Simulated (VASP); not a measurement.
Calculation: PBE GGA, VASP's PBE PAW potentials (set 64) (plane waves; VASP 6.6.1).

VASP input:

File KPOINTS:
```
Automatic mesh
0
Gamma
5 5 7
0 0 0
```

INCAR:
```
# general
SYSTEM  = ZnF2
PREC    = Accurate
ENCUT   = 520
LREAL   = .FALSE.
LASPH   = .TRUE.

# electronic loop
EDIFF   = 1E-7
NELM    = 100
ALGO    = Normal
LMAXMIX = 4

# smearing
ISMEAR  = 0
SIGMA   = 0.05

# functional
GGA     = PE

# ions
IBRION  = 2
NSW     = 30
ISIF    = 4
EDIFFG  = -0.01

# output
LWAVE   = .FALSE.
LCHARG  = .FALSE.
```

### POSCAR
```
ZnF2
1
    4.8954471104     0.0000000000     0.0000000000
    0.0000000000     4.8954471104     0.0000000000
    0.0000000000     0.0000000000     3.2497447344
Zn F
2 4
Direct
  0.0000000000   0.0000000000   0.0000000000
  0.5000000000   0.5000000000   0.5000000000
  0.3041650265   0.3041650265   0.0000000000
  0.8041650265   0.1958349735   0.5000000000
  0.1958349735   0.8041650265   0.5000000000
  0.6958349735   0.6958349735   0.0000000000
```

POTCAR, in this order: Zn F (PBE.64 set). Program: vasp_std.

Output

OUTCAR:
```
 ion  position               nearest neighbor table
   1  0.000  0.000  0.000-   3 2.11   6 2.11   5 2.12   4 2.12   4 2.12   5 2.12
   2  0.500  0.500  0.500-   4 2.11   5 2.11   3 2.12   6 2.12   3 2.12   6 2.12
   3  0.304  0.304  0.000-   1 2.11   2 2.12   2 2.12
   4  0.804  0.196  0.500-   2 2.11   1 2.12   1 2.12
   5  0.196  0.804  0.500-   2 2.11   1 2.12   1 2.12
   6  0.696  0.696  0.000-   1 2.11   2 2.12   2 2.12
  LATTYP: Found a simple tetragonal cell.
 ALAT       =     4.8954471104
 C/A-ratio  =     0.6638300162
 Subroutine PRICEL returns:
 Original cell was already a primitive cell.
 Subroutine GETGRP returns: Found 16 space group operations
The static configuration has the point symmetry D_2h.
 The point group associated with its full space group is D_4h.
The dynamic configuration has the point symmetry D_2h.
 Subroutine INISYM returns: Found 16 space group operations
 Subroutine IBZKPT returns following result:
 Found     24 irreducible k-points:

 Following reciprocal coordinates:
            Coordinates               Weight
  0.000000  0.000000  0.000000      1.000000
  0.200000  0.000000  0.000000      4.000000
  0.400000  0.000000  0.000000      4.000000
  0.200000  0.200000  0.000000      4.000000
  0.400000  0.200000  0.000000      8.000000
  0.400000  0.400000  0.000000      4.000000
  0.000000  0.000000  0.142857      2.000000
  0.200000  0.000000  0.142857      8.000000
  0.400000  0.000000  0.142857      8.000000
  0.200000  0.200000  0.142857      8.000000
  0.400000  0.200000  0.142857     16.000000
  0.400000  0.400000  0.142857      8.000000
  0.000000  0.000000  0.285714      2.000000
  0.200000  0.000000  0.285714      8.000000
  0.400000  0.000000  0.285714      8.000000
  0.200000  0.200000  0.285714      8.000000
  0.400000  0.200000  0.285714     16.000000
  0.400000  0.400000  0.285714      8.000000
  0.000000  0.000000  0.428571      2.000000
  0.200000  0.000000  0.428571      8.000000
  0.400000  0.000000  0.428571      8.000000
  0.200000  0.200000  0.428571      8.000000
  0.400000  0.200000  0.428571     16.000000
  0.400000  0.400000  0.428571      8.000000
   k-points           NKPTS =     24   k-points in BZ     NKDIM =     24   number of bands    NBANDS=     31
   number of dos      NEDOS =    301   number of ions     NIONS =      6
   total plane-waves  NPLWV =  31104
   dimension x,y,z NGX =    36 NGY =   36 NGZ =   24
   dimension x,y,z NGXF=    72 NGYF=   72 NGZF=   48
   ions per type =               2   4
   PREC   = accura    normal or accurate (medium, high low for compatibility)
   ISTART =      0    job   : 0-new  1-cont  2-samecut
   ICHARG =      2    charge: 1-file 2-atom 10-const
   ISPIN  =      1    spin polarized calculation?
   LNONCOLLINEAR =      F non collinear calculations
   LSORBIT =      F    spin-orbit coupling
   INIWAV =      1    electr: 0-lowe 1-rand  2-diag
   ENCUT  =  520.0 eV  38.22 Ry    6.18 a.u.   9.10  9.10  6.04*2*pi/ulx,y,z
   NELM   =    100;   NELMIN=  2; NELMDL= -5     # of ELM steps
   EDIFF  = 0.1E-06   stopping-criterion for ELM
   LREAL  =      F    real-space projection
   NLSPLINE    = F    spline interpolate recip. space projectors
   LMAXMIX     =    4 max onsite mixed and CHGCAR
   VOSKOWN=      0    Vosko Wilk Nusair interpolation
   EDIFFG = -.1E-01   stopping-criterion for IOM
   NSW    =     30    number of steps for IOM
   NBLOCK =      1;   KBLOCK =     30    inner block; outer block
   IBRION =      2    ionic relax: 0-MD 1-quasi-New 2-CG
   NFREE  =      1    steps in history (QN), initial steepest desc. (CG)
   ISIF   =      4    stress and relaxation
   ISYM   =      2    0-nonsym 1-usesym 2-fastsym
   TEIN   =    0.0    initial temperature
   TEBEG  =    0.0;   TEEND  =   0.0 temperature during run
...
```

OSZICAR:
```
       N       E                     dE             d eps       ncg     rms          rms(c)
DAV:   1     0.611785856921E+03    0.61179E+03   -0.27547E+04  1496   0.222E+03
DAV:   2     0.432130159412E+02   -0.56857E+03   -0.54440E+03  1713   0.533E+02
DAV:   3    -0.246542217779E+02   -0.67867E+02   -0.67482E+02  1677   0.194E+02
DAV:   4    -0.262055512770E+02   -0.15513E+01   -0.15495E+01  1698   0.325E+01
DAV:   5    -0.262207520127E+02   -0.15201E-01   -0.15199E-01  1705   0.311E+00    0.128E+01
DAV:   6    -0.231010095080E+02    0.31197E+01   -0.96605E+00  2410   0.512E+01    0.733E+00
DAV:   7    -0.232287526410E+02   -0.12774E+00   -0.24946E+00  1502   0.110E+01    0.482E+00
DAV:   8    -0.232594213155E+02   -0.30669E-01   -0.90885E-01  2292   0.180E+01    0.218E+00
DAV:   9    -0.231731487413E+02    0.86273E-01   -0.39884E-01  2676   0.183E+01    0.207E-01
DAV:  10    -0.231793578558E+02   -0.62091E-02   -0.55870E-02  1537   0.177E+00    0.273E-01
DAV:  11    -0.231783988189E+02    0.95904E-03   -0.42869E-03  2438   0.143E+00    0.396E-02
DAV:  12    -0.231785409640E+02   -0.14215E-03   -0.70568E-04  1621   0.234E-01    0.203E-02
DAV:  13    -0.231785380183E+02    0.29457E-05   -0.78340E-05  1801   0.282E-01    0.700E-03
DAV:  14    -0.231785389616E+02   -0.94332E-06   -0.10941E-05  1776   0.380E-02    0.390E-03
DAV:  15    -0.231785389543E+02    0.73442E-08   -0.22957E-06  2272   0.288E-02    0.189E-03
DAV:  16    -0.231785390182E+02   -0.63926E-07   -0.10443E-06  1890   0.305E-02    0.366E-04
DAV:  17    -0.231785390109E+02    0.73733E-08   -0.10623E-07   919   0.305E-03
   1 F= -.23178539E+02 E0= -.23178539E+02  d E =-.231785E+02
       N       E                     dE             d eps       ncg     rms          rms(c)
DAV:   1    -0.231835319475E+02   -0.49929E-02   -0.92064E-01  1488   0.731E+00    0.550E-01
DAV:   2    -0.231837476398E+02   -0.21569E-03   -0.36199E-02  1761   0.165E+00    0.315E-01
DAV:   3    -0.231820217061E+02    0.17259E-02   -0.11524E-03  2099   0.494E-01    0.856E-02
DAV:   4    -0.231819471671E+02    0.74539E-04   -0.56196E-04  1817   0.219E-01    0.201E-02
DAV:   5    -0.231819524491E+02   -0.52819E-05   -0.71870E-05  1607   0.754E-02    0.106E-02
DAV:   6    -0.231819529729E+02   -0.52386E-06   -0.30279E-06  2290   0.221E-02    0.291E-03
DAV:   7    -0.231819531738E+02   -0.20090E-06   -0.54336E-07  1857   0.114E-02    0.106E-03
DAV:   8    -0.231819531746E+02   -0.73305E-09   -0.19322E-07  1060   0.726E-03
   2 F= -.23181953E+02 E0= -.23181953E+02  d E =-.341416E-02
       N       E                     dE             d eps       ncg     rms          rms(c)
DAV:   1    -0.232020814833E+02   -0.20128E-01   -0.83149E+00  1488   0.220E+01    0.166E+00
DAV:   2    -0.232038771510E+02   -0.17957E-02   -0.32683E-01  1768   0.507E+00    0.947E-01
DAV:   3    -0.231884170721E+02    0.15460E-01   -0.11031E-02  2044   0.168E+00    0.273E-01
DAV:   4    -0.231876179559E+02    0.79912E-03   -0.51929E-03  1838   0.786E-01    0.610E-02
DAV:   5    -0.231876779670E+02   -0.60011E-04   -0.77720E-04  1593   0.245E-01    0.374E-02
DAV:   6    -0.231876825505E+02   -0.45836E-05   -0.36543E-05  2054   0.825E-02    0.168E-02
DAV:   7    -0.231876849728E+02   -0.24222E-05   -0.11179E-05  2024   0.979E-02    0.406E-03
DAV:   8    -0.231876850605E+02   -0.87765E-07   -0.49204E-06  1616   0.330E-02    0.224E-03
DAV:   9    -0.231876851822E+02   -0.12163E-06   -0.43766E-07  1684   0.130E-02    0.122E-03
DAV:  10    -0.231876851618E+02    0.20334E-07   -0.12971E-07  1038   0.864E-03
   3 F= -.23187685E+02 E0= -.23187685E+02  d E =-.914615E-02
       N       E                     dE             d eps       ncg     rms          rms(c)
DAV:   1    -0.231894139101E+02   -0.17287E-02   -0.80323E-01  1488   0.683E+00    0.519E-01
DAV:   2    -0.231895682295E+02   -0.15432E-03   -0.31716E-02  1782   0.154E+00    0.297E-01
DAV:   3    -0.231880442432E+02    0.15240E-02   -0.99908E-04  2142   0.446E-01    0.806E-02
DAV:   4    -0.231879804631E+02    0.63780E-04   -0.49888E-04  1817   0.196E-01    0.191E-02
DAV:   5    -0.231879847714E+02   -0.43083E-05   -0.60593E-05  1565   0.695E-02    0.804E-03
DAV:   6    -0.231879851620E+02   -0.39050E-06   -0.26694E-06  2226   0.181E-02    0.239E-03
DAV:   7    -0.231879853086E+02   -0.14662E-06   -0.30656E-07  1491   0.901E-03    0.889E-04
DAV:   8    -0.231879852984E+02    0.10146E-07   -0.17282E-07   919   0.703E-03
   4 F= -.23187985E+02 E0= -.23187985E+02  d E =-.944629E-02
```

### OUTCAR
```
------------------------ aborting loop because EDIFF is reached ----------------------------------------
  FORCE on cell =-STRESS in cart. coord.  units (eV):
  Direction    XX          YY          ZZ          XY          YZ          ZX
  --------------------------------------------------------------------------------------
  Total       -2.2408203     -2.2408203     -2.1765593      0.0000000      0.0000000      0.0000000
  in kB      -46.0981644    -46.0981644    -44.7761866      0.0000000      0.0000000      0.0000000
  external PRESSURE =     -45.6575051 kB  Pullay stress =       0.0000000 kB
  volume of cell :       77.88
      direct lattice vectors                 reciprocal lattice vectors
     4.935923634 -0.000000000  0.000000000     0.202596327  0.000000000  0.000000000
    -0.000000000  4.935923634  0.000000000     0.000000000  0.202596327  0.000000000
     0.000000000  0.000000000  3.196664887     0.000000000  0.000000000  0.312826034
 POSITION                                       TOTAL-FORCE (eV/Angst)
 -----------------------------------------------------------------------------------
      0.00000      0.00000      0.00000        -0.000000      0.000000      0.000000
      2.46796      2.46796      1.59833         0.000000      0.000000      0.000000
      1.51724      1.51724      3.19666         0.005753      0.005753     -0.000000
      3.98521      0.95072      1.59833         0.005753     -0.005753      0.000000
      0.95072      3.98521      1.59833        -0.005753      0.005753     -0.000000
      3.41868      3.41868      0.00000        -0.005753     -0.005753      0.000000
 -----------------------------------------------------------------------------------
    total drift:                                0.000000      0.000000      0.000000
  FREE ENERGIE OF THE ION-ELECTRON SYSTEM (eV)
  ---------------------------------------------------
  free  energy   TOTEN  =       -23.1879852984 eV

  energy  without entropy=      -23.1879852984  energy(sigma->0) =      -23.18798530

 reached required accuracy - stopping structural energy minimisation
```
(Selected blocks of OUTCAR.)

CONTCAR:
```
ZnF2
   1.00000000000000
     4.9359236342086890   -0.0000000000000000    0.0000000000000000
    -0.0000000000000000    4.9359236342086890    0.0000000000000000
     0.0000000000000000    0.0000000000000000    3.1966648869300487
  Zn              F
     2     4
Direct
     0.0000000000000000    0.0000000000000000    0.0000000000000000
     0.5000000000000000    0.5000000000000000    0.5000000000000000
     0.3073879761966262    0.3073879761966262    1.0000000000000000
     0.8073879761966262    0.1926120238033738    0.5000000000000000
     0.1926120238033738    0.8073879761966262    0.5000000000000000
     0.6926120238033738    0.6926120238033738    0.0000000000000000
```

The compound is ZnF2 in the rutile structure. This cell is one point of a volume scan, at 1.06 of the reference volume. Symmetry was kept, so distortions that lower it aren't found.
